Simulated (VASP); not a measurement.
# TiGe2 in VASP: a series of runs, part 2 of 2

VASP 6.6.1.

## Step 4: Single point, PBE

Contents of INCAR:

```
PREC     = Accurate       # precision mode
ENCUT    = 500            # plane-wave cutoff, eV
EDIFF    = 1E-6           # SCF threshold, eV
ISMEAR   = 0              # smearing method
SIGMA    = 0.1            # smearing width, eV
LREAL    = F              # projectors in reciprocal space
LASPH    = T              # aspherical terms in the spheres
NELM     = 120            # most SCF steps
ALGO     = Normal         # electronic algorithm
ISIF     = 2              # what is computed and relaxed
LWAVE    = F              # write WAVECAR
LCHARG   = F              # write CHGCAR
GGA      = PE             # functional
NBANDS   = 27             # bands
GGA_COMPAT= F
```

Contents of KPOINTS:

```
regular mesh
0
Gamma
  16 16 8
```

Contents of POSCAR:

```
TiGe2
1.0
    2.8991643608      0.0000000000      0.0000000000
    0.0000000000      2.8991643608      0.0000000000
    0.0000000000      0.0000000000      6.1698687533
Ti Ge
1 2
Direct
    0.5000000000      0.5000000000      0.5000000000
    0.0000000000      0.0000000000      0.2030254178
    0.0000000000      0.0000000000      0.7969745822
```

Run with:

```
> cat potpaw_PBE.64/Ti_sv/POTCAR potpaw_PBE.64/Ge_d/POTCAR > POTCAR
> mpirun -np 1 vasp_std > vasp.out
```

It took 3.2 min on 1 thread of Intel Xeon 8259CL, shared host; peak memory 0.38 GiB.

It converged, with:

```
Free energy            : -17.8051 eV
Pressure               : -0.1 GPa
Band gap on the k mesh : zero (bands 20 and 21 overlap by 4.11 eV)
```

Levels at points of the mesh, in eV from the Fermi level:
```csv
k point,band 16,band 17,band 18,band 19,band 20,band 21,band 22,band 23,band 24,band 25
"(0.00, 0.00, 0.00)",-9.58,-6.17,-1.16,-0.28,1.13,1.13,2.66,3.46,4.38,4.38
"(0.50, 0.00, 0.00)",-7.45,-5.99,-3.30,-3.17,-0.96,0.94,1.38,1.85,2.07,4.95
"(0.50, 0.50, 0.00)",-3.46,-3.11,-3.10,-3.10,-2.98,-2.98,0.16,3.57,3.62,3.62
"(0.00, 0.00, 0.50)",-10.89,-3.15,-2.84,-1.16,1.00,1.00,2.41,2.66,5.85,5.85
"(0.50, 0.00, 0.50)",-7.59,-5.16,-4.82,-2.76,-0.55,0.97,1.69,1.85,3.42,4.57
"(0.50, 0.50, 0.50)",-5.91,-3.85,-3.85,-1.69,-1.69,0.52,1.02,1.35,1.62,1.62
```

## Step 5: Single point, PBE

Contents of INCAR:

```
SYSTEM = TiGe2
ALGO     = Normal         ! electronic algorithm
EDIFF    = 1E-6           ! SCF threshold, eV
ENCUT    = 500            ! plane-wave cutoff, eV
GGA      = PE             ! functional
GGA_COMPAT= .False.      
ISIF     = 2              ! what is computed and relaxed
ISMEAR   = 1              ! smearing method
LASPH    = .True.         ! aspherical terms in the spheres
LCHARG   = .False.        ! write CHGCAR
LREAL    = .False.        ! projectors in reciprocal space
LWAVE    = .False.        ! write WAVECAR
NBANDS   = 27             ! bands
NELM     = 120            ! most SCF steps
PREC     = Accurate       ! precision mode
SIGMA    = 0.1            ! smearing width, eV
```

Contents of KPOINTS:

```
k-points
0
Gamma
  16 16 8
  0 0 0
```

Contents of POSCAR:

```
TiGe2
1.0
    2.8992127009      0.0000000000      0.0000000000
    0.0000000000      2.8992127009      0.0000000000
    0.0000000000      0.0000000000      6.1682436648
Ti Ge
1 2
Direct
    0.5000000000      0.5000000000      0.5000000000
    0.0000000000      0.0000000000      0.2029718903
    0.0000000000      0.0000000000      0.7970281097
```

Potentials or basis: VASP PAW PBE potentials, release 64 (Ti_sv, Ge_d).

Run with:

```
> cat potpaw_PBE.64/Ti_sv/POTCAR potpaw_PBE.64/Ge_d/POTCAR > POTCAR
> mpirun -np 1 vasp_std > vasp.out
```

OUTCAR:

```text
SYSTEM = TiGe2
   EDIFF = 1E-6
   ENCUT = 500
   GGA = PE
   ISIF = 2
   ISMEAR = 1
   LASPH = .True.
   LREAL = .False.
   NELM = 120
   PREC = Accurate

 ion  position               nearest neighbor table
   1  0.500  0.500  0.500-   2 2.75   3 2.75   2 2.75   3 2.75   2 2.75   3 2.75   2 2.75   3 2.75

   2  0.000  0.000  0.203-   3 2.50   1 2.75   1 2.75   1 2.75   1 2.75
   3  0.000  0.000  0.797-   2 2.50   1 2.75   1 2.75   1 2.75   1 2.75

  LATTYP: Found a simple tetragonal cell.
[... 916 lines left out ...]

  FORCE on cell =-STRESS in cart. coord.  units (eV):
  Direction    XX          YY          ZZ          XY          YZ          ZX
  --------------------------------------------------------------------------------------
  -------------------------------------------------------------------------------------
  Total       -0.0239600     -0.0239600     -0.0127361      0.0000000      0.0000000      0.0000000
  in kB       -0.7404173     -0.7404173     -0.3935742      0.0000000      0.0000000      0.0000000
  external PRESSURE =      -0.6248029 kB  Pullay stress =       0.0000000 kB

 VOLUME and BASIS-vectors are now :
 -----------------------------------------------------------------------------
  energy-cutoff  :      500.00
  volume of cell :       51.85
      direct lattice vectors                 reciprocal lattice vectors
     2.899212701  0.000000000  0.000000000     0.344921226  0.000000000  0.000000000
     0.000000000  2.899212701  0.000000000     0.000000000  0.344921226  0.000000000
     0.000000000  0.000000000  6.168243665     0.000000000  0.000000000  0.162120703

 POSITION                                       TOTAL-FORCE (eV/Angst)
 -----------------------------------------------------------------------------------
      1.44961      1.44961      3.08412         0.000000     -0.000000      0.000000
      0.00000      0.00000      1.25198         0.000000      0.000000      0.008619
      0.00000      0.00000      4.91626        -0.000000      0.000000     -0.008619
 -----------------------------------------------------------------------------------
    total drift:                                0.000000      0.000000     -0.000000

  FREE ENERGIE OF THE ION-ELECTRON SYSTEM (eV)
  ---------------------------------------------------
  free  energy   TOTEN  =       -17.8034493025 eV

  energy  without entropy=      -17.8035746675  energy(sigma->0) =      -17.80349109
```

It took 3.2 min on 1 thread of Intel Xeon 8259CL, shared host; peak memory 0.37 GiB.

Results:

| Property | Result |
| --- | --- |
| Free energy | -17.8034 eV |
| Pressure | -0.1 GPa |
| Largest force | 0.009 eV/Å |
| Band gap on the k mesh | zero (bands 20 and 21 overlap by 4.11 eV) |

Forces on the atoms (eV/Å):
```
Ti   0.000  0.000  0.000
Ge   0.000  0.000  0.009
Ge   0.000  0.000 -0.009
```

## Step 6: Summary

```tsv
spin	cell	k mesh	smearing	gap on the mesh (eV)	pressure (GPa)
off	a = 2.900, b = 2.900, c = 6.158 Å, angles 90.0, 90.0, 90.1°, 3 atoms, atomic positions A	6 × 6 × 4	gaussian 0.1 eV	none	0.0
collinear	a = 2.900, b = 2.900, c = 6.158 Å, 3 atoms, atomic positions A	6 × 6 × 4	gaussian 0.1 eV	none	0.0
off	a = 2.899, b = 2.899, c = 6.170 Å, 3 atoms, atomic positions B	16 × 16 × 8	gaussian 0.1 eV	none	-0.1
off	a = 2.899, b = 2.899, c = 6.168 Å, 3 atoms, atomic positions B	16 × 16 × 8	methfessel-paxton 0.1 eV	none	-0.1
```

Alike in all rows: task single point; level PBE; potentials or basis VASP PAW PBE potentials, release 64 (Ti_sv, Ge_d); cutoff (eV) 500.

Caveats: some runs use coarse meshes.

Total energies depend on the potentials used, so only differences within one code and one set of settings carry meaning.
